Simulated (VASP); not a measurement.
A cell of SrTe (rock salt) near equilibrium:

```yaml
crystal:
  lattice:
    - [0.00000, 3.30729, 3.30729]
    - [3.30729, 0.00000, 3.30729]
    - [3.30729, 3.30729, 0.00000]
  atoms:
    - { symbol: Sr, position: [0.00000, 0.00000, 0.00000] }
    - { symbol: Te, position: [0.50000, 0.50000, 0.50000] }
```

Level of theory: PBEsol GGA, VASP's PBE PAW potentials (set 64) (plane waves; VASP).

Unless said otherwise, spin-orbit coupling is left out, though it shifts the bands of the heavy elements here.

```
run               ΔE (meV/atom)    σxx    σyy    σzz  largest shear component, with its sign (GPa)  largest force (eV/Å)  gap (eV)
----------------  -------------  -----  -----  -----  --------------------------------------------  --------------------  --------
as it is                    0.0   0.01   0.01   0.01                                          0.00                 0.000      1.55
after one change            7.5  -0.29  -0.29  -2.12                                          0.00                 0.000      1.62
```
Stress is in GPa, positive when the cell is compressed; gaps are those on the k-mesh, and 0.00 means metallic.

Problem. What was changed between the two runs?
A. uniaxial strain of -3.0 % along z
B. biaxial strain of +1.5 % in the xz plane
C. biaxial strain of -4.0 % in the yz plane
D. uniaxial strain of +3.0 % along z

Solution. D, uniaxial strain of +3.0 % along z

The compound is SrTe in the rock salt structure.
